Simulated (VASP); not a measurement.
```xyz
2
Lattice="-0.0469 2.3460 2.3460 2.2991 0.0000 2.2991 2.3460 2.3460 -0.0469" Properties=species:S:1:pos:R:3 pbc="T T T"
Na     0.0000     0.0000     0.0000
F      2.2991     2.3460     2.2991
```

The numbers are results of PBE GGA, VASP's PBE PAW potentials (set 64) (plane waves; VASP), not measurements. Settings: 600 eV cut-off, 10×10×10 Γ-centred mesh, Gaussian smearing of 0.050 eV, potentials Na_pv F.

**Question.** What does the run give for the energy per atom (σ→0), band gap (on the k-mesh) with the smallest direct gap where there is one?

**Answer.** 
- band gap (on the k-mesh) = 6.05 eV
- smallest direct gap (on the k-mesh) = 6.05 eV
- energy per atom (σ→0) = -4.284 eV/atom

Total energies compare only between runs with the same potentials, cut-off and functional.

The compound is NaF in the rock salt structure. This cell was strained or had an atom moved on purpose.
